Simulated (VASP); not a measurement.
Consider the following.

```
CELL_PARAMETERS angstrom
     -1.65973     1.65973     1.65973
      1.65973    -1.65973     1.65973
      1.65973     1.65973    -1.65973
ATOMIC_POSITIONS crystal
  Ta 0.00000 0.00000 0.00000
```

All values below come from PBE GGA, VASP's PBE PAW potentials (set 64) (plane waves; VASP). Numerical set-up: 480 eV cut-off, 14×14×14 Γ-centred mesh, first-order Methfessel-Paxton smearing of 0.10 eV, potentials Ta_pv.

Stress in GPa, positive for a compressed cell; the cube axes lie along x, y and z, and the ions stay on their sites.

| strain | σxx | σyy | σzz |
|---|---|---|---|
| none | -0.01 | -0.01 | -0.01 |
| εxx = +1.5 % | -4.18 | -2.38 | -2.38 |
| εxx = -1.5 %, εyy = -1.5 %, εzz = -1.5 % | 10.12 | 10.12 | 10.12 |

### Question
Fit C11 and C12 to these rows, and predict the stress for εxx = -4.0 %, εzz = -4.0 %.

### Answer
Least squares on Δσ_i = −C11 ε_i − C12 (ε_j + ε_k) over all components shown gives C11 = 302 GPa and C12 = 182 GPa. These are effective values for this set of strains, not the elastic constants at zero strain: the compressed row weighs most, and the crystal stiffens under compression, which raises both. They predict σxx, σyy, σzz = 19.38, 14.58, 19.38 GPa. The run gave 21.55, 15.21, 21.55 GPa; the difference holds the non-linear terms and numerical noise.

Left out are shears, moved atoms, failed runs and, from the fit, strains over 2.5 %.

The compound is Ta in the bcc structure.
